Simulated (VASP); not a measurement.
# LiHfP (P3m1) in VASP: a series of runs

LiHfP is run at these levels: PBEsol; tasks: single point, relaxation of cell and atoms.

All numbers are computed with VASP 6.6.1; they aren't measurements. Logs are shortened: lines on timing, memory, paths and dates and some standing lists are left out, and cuts for length are marked.

## 1. The cell of the first run

It takes space group P3m1 (No. 156, trigonal). Conventional cell: a = 3.642 Å, b = 3.642 Å, c = 6.349 Å, α = 90.00°, β = 90.00°, γ = 120.00°. Within 3.2 Å of Hf (site symmetry 3m) lie 3 P at 2.45 Å. Li (site symmetry 3m) has 1 P at 2.47 Å and 3 Hf at 3.36 Å within 3.4 Å. Within 3.2 Å of P (site symmetry 3m) lie 3 Hf at 2.45 Å and 1 Li at 2.47 Å.

## 2. Single point, PBEsol

File INCAR:

```
PREC = Accurate ; ENCUT = 520
EDIFF = 1E-6 ; ISMEAR = 0
SIGMA = 0.02 ; LREAL = F
LASPH = T ; NELM = 80
ALGO = Normal ; ISIF = 2
LWAVE = F ; LCHARG = F
GGA = PS ; NBANDS = 16
```

File KPOINTS:

```
regular mesh
0
Gamma
  12 12 6
```

File POSCAR:

```
LiHfP
1.0
    3.6419050719      0.0000000000      0.0000000000
   -1.8209525360      3.1539823105      0.0000000000
    0.0000000000      0.0000000000      6.3492149059
Hf Li P
1 1 1
Direct
    0.0000000000      0.0000000000      0.0238353243
    0.3333333333      0.6666666667      0.6110803238
    0.3333333333      0.6666666667      0.2220843518
```

Potentials or basis: VASP PAW PBE potentials, release 64 (Hf_pv, Li_sv, P).

Launch:

```console
$ cat potpaw_PBE.64/Hf_pv/POTCAR potpaw_PBE.64/Li_sv/POTCAR potpaw_PBE.64/P/POTCAR > POTCAR
$ mpirun -np 1 vasp_std > vasp.out
```

OUTCAR:

```text
PREC = Accurate
   ENCUT = 520
   EDIFF = 1E-6
   ISMEAR = 0
   LREAL = F
   LASPH = T
   NELM = 80
   ISIF = 2
   GGA = PS

 ion  position               nearest neighbor table
   1  0.000  0.000  0.024-   3 2.45   3 2.45   3 2.45
   2  0.333  0.667  0.611-   3 2.47
   3  0.333  0.667  0.222-   1 2.45   1 2.45   1 2.45   2 2.47

  LATTYP: Found a hexagonal cell.
 ALAT       =     3.6419050719
 C/A-ratio  =     1.7433773755

  Lattice vectors:

 A1 = (   3.6419050719,   0.0000000000,   0.0000000000)
 A2 = (  -1.8209525360,   3.1539823105,   0.0000000000)
 A3 = (   0.0000000000,   0.0000000000,   6.3492149059)

Analysis of symmetry for initial positions (statically):
=====================================================================
 Subroutine PRICEL returns:
 Original cell was already a primitive cell.

 Routine SETGRP: Setting up the symmetry group for a
 hexagonal supercell.

 Subroutine GETGRP returns: Found  6 space group operations
 (whereof  6 operations were pure point group operations)
 out of a pool of 24 trial point group operations.

The static configuration has the point symmetry C_3v.

Analysis of symmetry for dynamics (positions and initial velocities):
=====================================================================
 Subroutine PRICEL returns:
 Original cell was already a primitive cell.

 Routine SETGRP: Setting up the symmetry group for a
 hexagonal supercell.

 Subroutine GETGRP returns: Found  6 space group operations
 (whereof  6 operations were pure point group operations)
 out of a pool of 24 trial point group operations.

The dynamic configuration has the point symmetry C_3v.

 Subroutine INISYM returns: Found  6 space group operations
 (whereof  6 operations are pure point group operations),
 and found     1 'primitive' translations

----------------------------------------------------------------------------------------

                                     Primitive cell

  volume of cell :      72.9303

  direct lattice vectors                    reciprocal lattice vectors
     3.641905072  0.000000000  0.000000000     0.274581567  0.158529741  0.000000000
    -1.820952536  3.153982310  0.000000000     0.000000000  0.317059483  0.000000000
     0.000000000  0.000000000  6.349214906     0.000000000  0.000000000  0.157499788

  length of vectors
     3.641905072  3.641905072  6.349214906     0.317059483  0.317059483  0.157499788

  position of ions in fractional coordinates (direct lattice)
     0.000000000  0.000000000  0.023835324
     0.333333333  0.666666667  0.611080324
     0.333333333  0.666666667  0.222084352

  ion indices of the primitive-cell ions
   primitive index   ion index
                 1           1
                 2           2
                 3           3

----------------------------------------------------------------------------------------

 KPOINTS: regular mesh

Automatic generation of k-mesh.
 Grid dimensions read from file:
 generate k-points for:   12   12    6

 Generating k-lattice:

  Cartesian coordinates                     Fractional coordinates (reciprocal lattice)
     0.022881797  0.013210812  0.000000000     0.083333333  0.000000000  0.000000000
     0.000000000  0.026421624  0.000000000     0.000000000  0.083333333  0.000000000
     0.000000000  0.000000000  0.026249965     0.000000000  0.000000000  0.166666667

  Length of vectors
     0.026421624  0.026421624  0.026249965

  Shift w.r.t. Gamma in fractional coordinates (k-lattice)
     0.000000000  0.000000000  0.000000000

 Subroutine IBZKPT returns following result:
 ===========================================

 Found    100 irreducible k-points:

 Following reciprocal coordinates:
            Coordinates               Weight
  0.000000  0.000000  0.000000      1.000000
  0.083333  0.000000  0.000000      6.000000
  0.166667  0.000000  0.000000      6.000000
  0.250000  0.000000  0.000000      6.000000
  0.333333 -0.000000  0.000000      6.000000
  0.416667 -0.000000  0.000000      6.000000
[... 16 lines left out ...]
  0.166667  0.000000  0.166667      6.000000
  0.000000  0.166667  0.166667      6.000000
 [... further k-points ...]
   k-points           NKPTS =    100   k-points in BZ     NKDIM =    100   number of bands    NBANDS=     16
   number of dos      NEDOS =    301   number of ions     NIONS =      3
   total plane-waves  NPLWV =  37632
   dimension x,y,z NGX =    28 NGY =   28 NGZ =   48
   dimension x,y,z NGXF=    56 NGYF=   56 NGZF=   96
   ions per type =               1   1   1
   NGX,Y,Z   is equivalent  to a cutoff of  12.78, 12.78, 12.57 a.u.
   NGXF,Y,Z  is equivalent  to a cutoff of  25.56, 25.56, 25.14 a.u.
 SYSTEM =  unknown system
   PREC   = accura    normal or accurate (medium, high low for compatibility)
   ISTART =      0    job   : 0-new  1-cont  2-samecut
   ICHARG =      2    charge: 1-file 2-atom 10-const
   ISPIN  =      1    spin polarized calculation?
   LNONCOLLINEAR =      F non collinear calculations
   LSORBIT =      F    spin-orbit coupling
   LASPH  =      T    aspherical Exc in radial PAW
   ENCUT  =  520.0 eV  38.22 Ry    6.18 a.u.   6.77  6.77 11.81*2*pi/ulx,y,z
   NELM   =     80;   NELMIN=  2; NELMDL= -5     # of ELM steps
   EDIFF  = 0.1E-05   stopping-criterion for ELM
   LREAL  =      F    real-space projection
   EDIFFG = 0.1E-04   stopping-criterion for IOM
   NSW    =      0    number of steps for IOM
   IBRION =     -1    ionic relax: 0-MD 1-quasi-New 2-CG
   NFREE  =      0    steps in history (QN), initial steepest desc. (CG)
   ISIF   =      2    stress and relaxation
   ISYM   =      2    0-nonsym 1-usesym 2-fastsym
   POTIM  = 0.5000    time-step for ionic-motion
   TEBEG  =    0.0;   TEEND  =   0.0 temperature during run
   PSTRESS=    0.0 pullay stress
   NELECT =      18.0000    total number of electrons
   NUPDOWN=      -1.0000    fix difference up-down
   EMIN   =  10.00;   EMAX   =-10.00  energy-range for DOS
   EFERMI =   0.00;   METHOD = LEGACY
   ISMEAR =     0;   SIGMA  =   0.02  broadening in eV -4-tet -1-fermi 0-gaus
   EFERMI_NEDOS =   21; number of points for ismear=-14 and -15
   IALGO  =     38    algorithm
   IMIX   =      4    mixing-type and parameters
     AMIX     =   0.40;   BMIX     =  1.00
     AMIX_MAG =   1.60;   BMIX_MAG =  1.00
  volume/ion in A,a.u.               =      24.31       164.05
  Fermi-wavevector in a.u.,A,eV,Ry     =   1.026904  1.940567 14.347767  1.054531
  Thomas-Fermi vector in A             =   2.160821
   LORBIT       =      0    0 simple, 1 ext, 2 COOP (PROOUT), +10 PAW based schemes
   GGA     = PS    functional components
   LHFCALC =     F    Hartree Fock is set to
   AEXX    =    0.0000 exact exchange contribution
   IVDW    =     0    specifies the selected vdW correction
   LEPSILON=     F    determine dielectric tensor
   LRPA    =     F    only Hartree local field effects (RPA)
 non-spin polarized calculation
 Gauss-broadening in eV      SIGMA  =   0.02
  energy-cutoff  :      520.00
  volume of cell :       72.93
 maximum number of plane-waves:      1986
   NGX = 13   NGY = 13   NGZ = 23

 number of electron      18.0000002 magnetization

 Free energy of the ion-electron system (eV)
  ---------------------------------------------------
  ext. energy  EPLUGINS =         0.00000000
  ---------------------------------------------------
  free energy    TOTEN  =       -18.65228256 eV

  energy without entropy =      -18.65228256  energy(sigma->0) =      -18.65228256

 E-fermi :   2.5290     XC(G=0):  -8.7276

 val. band max:        2.4307103315   @ k =   0.2500   0.2500   0.0000
 cond. band min:       2.6470424787   @ k =  -0.1667   0.4167   0.1667
 fundamental gap:      0.2163321473
 Fermi energy:         2.5289847035

 k-point     1 :       0.0000    0.0000    0.0000
  band No.  band energies     occupation
      1     -43.3945      2.00000
      2     -28.5494      2.00000
      3     -28.3321      2.00000
      4     -28.3321      2.00000
      5      -8.3443      2.00000
      6      -1.9066      2.00000
[... 8 lines left out ...]
     15       7.8206      0.00000
     16       8.4272      0.00000

 k-point     2 :       0.0833    0.0000    0.0000
  band No.  band energies     occupation
      1     -43.3944      2.00000
      2     -28.5477      2.00000
      3     -28.3440      2.00000
      4     -28.3349      2.00000
      5      -8.2701      2.00000
      6      -1.8059      2.00000
[... 8 lines left out ...]
     15       8.1699      0.00000
     16       9.0478      0.00000

 k-point     3 :       0.1667    0.0000    0.0000
  band No.  band energies     occupation
      1     -43.3941      2.00000
      2     -28.5430      2.00000
      3     -28.3765      2.00000
      4     -28.3426      2.00000
      5      -8.0622      2.00000
      6      -1.5250      2.00000
[... 8 lines left out ...]
     15       8.8567      0.00000
     16       9.7725      0.00000

 k-point     4 :       0.2500    0.0000    0.0000
  band No.  band energies     occupation
      1     -43.3937      2.00000
      2     -28.5366      2.00000
      3     -28.4204      2.00000
      4     -28.3530      2.00000
      5      -7.7632      2.00000
      6      -1.2484      2.00000
[... 8 lines left out ...]
     15       8.6002      0.00000
     16       9.5170      0.00000

 k-point     5 :       0.3333   -0.0000    0.0000
  band No.  band energies     occupation
      1     -43.3934      2.00000
      2     -28.5301      2.00000
      3     -28.4640      2.00000
      4     -28.3635      2.00000
      5      -7.4424      2.00000
      6      -1.5249      2.00000
[... 8 lines left out ...]
     15       7.6725      0.00000
     16       9.2766      0.00000

 k-point     6 :       0.4167   -0.0000    0.0000
  band No.  band energies     occupation
      1     -43.3931      2.00000
      2     -28.5250      2.00000
      3     -28.4958      2.00000
      4     -28.3711      2.00000
      5      -7.1893      2.00000
      6      -1.8270      2.00000
[... 8 lines left out ...]
     15       6.9205      0.00000
     16       8.8553      0.00000

 k-point     7 :       0.5000    0.0000    0.0000
  band No.  band energies     occupation
      1     -43.3930      2.00000
      2     -28.5228      2.00000
      3     -28.5078      2.00000
      4     -28.3739      2.00000
      5      -7.0919      2.00000
      6      -1.9396      2.00000
[... 8 lines left out ...]
     15       6.5783      0.00000
     16       8.7750      0.00000

 k-point     8 :       0.0833    0.0833    0.0000
  band No.  band energies     occupation
      1     -43.3942      2.00000
      2     -28.5445      2.00000
      3     -28.3656      2.00000
      4     -28.3407      2.00000
      5      -8.1290      2.00000
      6      -1.6120      2.00000
[... 8 lines left out ...]
     15       8.6825      0.00000
     16       9.7030      0.00000

 k-point     9 :       0.1667    0.0833    0.0000
  band No.  band energies     occupation
      1     -43.3939      2.00000
      2     -28.5389      2.00000
      3     -28.4023      2.00000
      4     -28.3513      2.00000
      5      -7.8749      2.00000
      6      -1.2722      2.00000
[... 8 lines left out ...]
     15       9.1291      0.00000
     16       9.6580      0.00000
[... 172 lines left out ...]
 k-point    19 :       0.3333    0.3333    0.0000
  band No.  band energies     occupation
      1     -43.3929      2.00000
      2     -28.5188      2.00000
      3     -28.4671      2.00000
      4     -28.4433      2.00000
      5      -6.9227      2.00000
      6      -1.0395      2.00000
[... 8 lines left out ...]
     15       7.7243      0.00000
     16       7.8921      0.00000

 k-point    20 :       0.0000    0.0000    0.1667
  band No.  band energies     occupation
      1     -43.3945      2.00000
      2     -28.5494      2.00000
      3     -28.3321      2.00000
      4     -28.3321      2.00000
      5      -8.3413      2.00000
      6      -1.9790      2.00000
[... 8 lines left out ...]
     15       7.6010      0.00000
     16       8.5819      0.00000

 k-point    21 :       0.0833    0.0000    0.1667
  band No.  band energies     occupation
      1     -43.3944      2.00000
      2     -28.5477      2.00000
      3     -28.3440      2.00000
      4     -28.3349      2.00000
      5      -8.2673      2.00000
      6      -1.8796      2.00000
[... 8 lines left out ...]
     15       8.1239      0.00000
     16       9.0353      0.00000

 k-point    22 :       0.0000    0.0833    0.1667
  band No.  band energies     occupation
      1     -43.3944      2.00000
      2     -28.5477      2.00000
      3     -28.3440      2.00000
      4     -28.3349      2.00000
      5      -8.2673      2.00000
      6      -1.8781      2.00000
[... 8 lines left out ...]
     15       8.0498      0.00000
     16       9.0258      0.00000

 k-point    23 :       0.1667    0.0000    0.1667
  band No.  band energies     occupation
      1     -43.3941      2.00000
      2     -28.5430      2.00000
      3     -28.3765      2.00000
      4     -28.3426      2.00000
      5      -8.0596      2.00000
      6      -1.6078      2.00000
[... 8 lines left out ...]
     15       8.8584      0.00000
     16       9.6108      0.00000

 k-point    24 :       0.0000    0.1667    0.1667
  band No.  band energies     occupation
      1     -43.3941      2.00000
      2     -28.5430      2.00000
      3     -28.3765      2.00000
      4     -28.3426      2.00000
      5      -8.0599      2.00000
      6      -1.5894      2.00000
[... 8 lines left out ...]
     15       8.5620      0.00000
     16       9.8809      0.00000

 [... further k-points ...]

------------------------ aborting loop because EDIFF is reached ----------------------------------------

  FORCE on cell =-STRESS in cart. coord.  units (eV):
  Direction    XX          YY          ZZ          XY          YZ          ZX
  --------------------------------------------------------------------------------------
  -------------------------------------------------------------------------------------
  Total       -0.0487395     -0.0487395     -0.0105469      0.0000000      0.0000000      0.0000000
  in kB       -1.0707394     -1.0707394     -0.2317000      0.0000000      0.0000000      0.0000000
  external PRESSURE =      -0.7910596 kB  Pullay stress =       0.0000000 kB

 VOLUME and BASIS-vectors are now :
 -----------------------------------------------------------------------------
  energy-cutoff  :      520.00
  volume of cell :       72.93
      direct lattice vectors                 reciprocal lattice vectors
     3.641905072  0.000000000  0.000000000     0.274581567  0.158529741  0.000000000
    -1.820952536  3.153982310  0.000000000     0.000000000  0.317059483  0.000000000
     0.000000000  0.000000000  6.349214906     0.000000000  0.000000000  0.157499788

 POSITION                                       TOTAL-FORCE (eV/Angst)
 -----------------------------------------------------------------------------------
      0.00000      0.00000      0.15134         0.000000     -0.000000      0.010479
     -0.00000      2.10265      3.87988        -0.000000      0.000000      0.003324
     -0.00000      2.10265      1.41006         0.000000     -0.000000     -0.013803
 -----------------------------------------------------------------------------------
    total drift:                               -0.000002      0.000001     -0.000139

  FREE ENERGIE OF THE ION-ELECTRON SYSTEM (eV)
  ---------------------------------------------------
  free  energy   TOTEN  =       -18.6522825625 eV

  energy  without entropy=      -18.6522825625  energy(sigma->0) =      -18.65228256
```

Run time: 81 s. Hardware: 1 thread of Intel Xeon Platinum 8559C (Emerald Rapids), shared host; peak memory 0.27 GiB.

Results:

| Property | Result |
| --- | --- |
| Free energy | -18.6523 eV |
| Largest force | 0.014 eV/Å |
| Band gap on the k mesh | 0.22 eV (least direct gap 0.25 eV) |

Forces on the atoms (eV/Å):
```
Hf   0.000  0.000  0.010
Li   0.000  0.000  0.003
P    0.000  0.000 -0.014
```

Levels at points of the mesh, in eV from the valence-band top:
```csv
k point,band 5,band 6,band 7,band 8,band 9,band 10,band 11,band 12,band 13,band 14
"(0.00, 0.00, 0.00)",-10.78,-4.34,-1.82,-1.77,-1.77,1.76,1.76,2.19,5.18,5.18
"(0.50, 0.00, 0.00)",-9.52,-4.37,-2.46,-1.62,-0.27,0.41,1.46,3.50,3.54,4.04
"(0.00, 0.00, 0.50)",-10.76,-4.60,-1.77,-1.77,-1.07,1.73,1.73,1.76,4.17,5.14
"(0.50, 0.00, 0.50)",-9.52,-4.30,-2.44,-1.64,-0.36,0.64,0.77,3.52,3.65,4.49
```

Caveat: the cutoff is under 1.25 times the usual one of these potentials, so pressure, stress and relaxed cells hold a basis-set (Pulay) error; the PAW data sets were made with another functional, which shifts forces and pressure a little; spin-orbit coupling is left out, which moves the levels of the heavy elements.

(Part 1 of 2 ends here.)
